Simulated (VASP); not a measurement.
A VASP calculation is set up with these files.

### KPOINTS
```
Automatic mesh
0
Gamma
6 6 6
0 0 0
```

**POSCAR**
```
EuS
1
    0.0000000000     2.9850000000     2.9850000000
    2.9850000000     0.0000000000     2.9850000000
    2.9850000000     2.9850000000     0.0000000000
Eu S
1 2
Direct
  0.0000000000   0.0000000000   0.0000000000
  0.5000000000   0.5000000000   0.5000000000
  0.5500000000   0.5500000000   0.5500000000
```

INCAR:
```
SYSTEM = EuS
PREC = Accurate
ENCUT = 400
EDIFF = 1E-6
NELM = 40
ALGO = Normal
LREAL = .FALSE.
LASPH = .TRUE.
ISMEAR = 0
SIGMA = 0.05
GGA = PE
LMAXMIX = 6
LWAVE = .FALSE.
LCHARG = .FALSE.
ISIF = 2
```

POTCAR, in this order: Eu_2 S (PBE.64 set). Program: vasp_std.

What VASP printed:

standard output:
```
 POSCAR found type information on POSCAR EuS
 POSCAR found :  2 types and       3 ions
 Reading from existing POTCAR
 Reading from existing POTCAR
 LDA part: xc-table for (Slater+PW92), standard interpolation

 -----------------------------------------------------------------------------
|                                                                             |
|           W    W    AA    RRRRR   N    N  II  N    N   GGGG   !!!           |
|           W    W   A  A   R    R  NN   N  II  NN   N  G    G  !!!           |
|           W    W  A    A  R    R  N N  N  II  N N  N  G       !!!           |
|           W WW W  AAAAAA  RRRRR   N  N N  II  N  N N  G  GGG   !            |
|           WW  WW  A    A  R   R   N   NN  II  N   NN  G    G                |
|           W    W  A    A  R    R  N    N  II  N    N   GGGG   !!!           |
|                                                                             |
|     The distance between some ions is very small. Please check the          |
|     nearest-neighbor list in the OUTCAR file.                               |
|     I HOPE YOU KNOW WHAT YOU ARE DOING!                                     |
|                                                                             |
 -----------------------------------------------------------------------------

 POSCAR, INCAR and KPOINTS ok, starting setup
 WAVECAR not read
 entering main loop
       N       E                     dE             d eps       ncg     rms          rms(c)
DAV:   1     0.681744539738E+03    0.68174E+03   -0.77302E+03   992   0.108E+03
DAV:   2     0.505917622685E+03   -0.17583E+03   -0.17117E+03  1482   0.355E+02
DAV:   3     0.465535023023E+03   -0.40383E+02   -0.38877E+02  1610   0.130E+02
DAV:   4     0.462785191287E+03   -0.27498E+01   -0.27231E+01  1258   0.325E+01
DAV:   5     0.462597705689E+03   -0.18749E+00   -0.18680E+00  1594   0.882E+00    0.206E+03
DAV:   6     0.478682190908E+03    0.16084E+02   -0.58845E+01  1494   0.492E+01    0.609E+02
DAV:   7     0.478786908319E+03    0.10472E+00   -0.56842E+00  1498   0.149E+01    0.112E+02
DAV:   8     0.478831180905E+03    0.44273E-01   -0.50108E-01  1260   0.514E+00    0.474E+01
DAV:   9     0.478833196218E+03    0.20153E-02   -0.58120E-02  1652   0.183E+00    0.117E+01
DAV:  10     0.478833400283E+03    0.20407E-03   -0.14230E-02  1626   0.736E-01    0.651E+00
DAV:  11     0.478833692298E+03    0.29202E-03   -0.23091E-03  1608   0.315E-01    0.673E-01
DAV:  12     0.478833655432E+03   -0.36866E-04   -0.12919E-04  1564   0.854E-02    0.880E-01
DAV:  13     0.478833662612E+03    0.71803E-05   -0.35122E-05  1572   0.357E-02    0.275E-01
DAV:  14     0.478833661569E+03   -0.10433E-05   -0.48116E-06  1162   0.151E-02    0.590E-02
DAV:  15     0.478833661322E+03   -0.24727E-06   -0.77874E-07   892   0.775E-03
   1 F= 0.47883366E+03 E0= 0.47883604E+03  d E =-.475804E-02
```

File OUTCAR:
```
------------------------ aborting loop because EDIFF is reached ----------------------------------------
  FORCE on cell =-STRESS in cart. coord.  units (eV):
  Direction    XX          YY          ZZ          XY          YZ          ZX
  --------------------------------------------------------------------------------------
  Total      301.2525885    301.2525885    301.2525885    305.7059822    305.7059822    305.7059822
  in kB     9073.5736268   9073.5736268   9073.5736268   9207.7075614   9207.7075614   9207.7075614
  external PRESSURE =    9073.5736268 kB  Pullay stress =       0.0000000 kB
  volume of cell :       53.19
      direct lattice vectors                 reciprocal lattice vectors
     0.000000000  2.985000000  2.985000000    -0.167504188  0.167504188  0.167504188
     2.985000000  0.000000000  2.985000000     0.167504188 -0.167504188  0.167504188
     2.985000000  2.985000000  0.000000000     0.167504188  0.167504188 -0.167504188
 POSITION                                       TOTAL-FORCE (eV/Angst)
 -----------------------------------------------------------------------------------
      0.00000      0.00000      0.00000         0.015932      0.015932      0.015932
      2.98500      2.98500      2.98500     -1024.362399  -1024.362399  -1024.362399
      3.28350      3.28350      3.28350      1024.346467   1024.346467   1024.346467
 -----------------------------------------------------------------------------------
    total drift:                               -0.000029     -0.000029     -0.000029
  FREE ENERGIE OF THE ION-ELECTRON SYSTEM (eV)
  ---------------------------------------------------
  free  energy   TOTEN  =       478.8336613217 eV

  energy  without entropy=      478.8384193572  energy(sigma->0) =      478.83604034
```
(Selected blocks of OUTCAR.)

Q: Read the log: what went wrong, and how is it fixed?

A: The cause: one atom is typed twice, on or next to the same site. The run ends without an error. To mend it, correct POSCAR.
**POSCAR**
```
EuS
1
    0.0000000000     2.9850000000     2.9850000000
    2.9850000000     0.0000000000     2.9850000000
    2.9850000000     2.9850000000     0.0000000000
Eu S
1 1
Direct
  0.0000000000   0.0000000000   0.0000000000
  0.5000000000   0.5000000000   0.5000000000
```
The mended run (PBE GGA, plane waves, VASP's PBE PAW potentials (set 64)) converges, and its OSZICAR ends with
```
   1 F= -.10617341E+02 E0= -.10617341E+02  d E =-.311853E-14
```

The 4f electrons are frozen in the core of the lanthanide potential, so 4f levels, which can set the real gap, and their magnetism are missing.
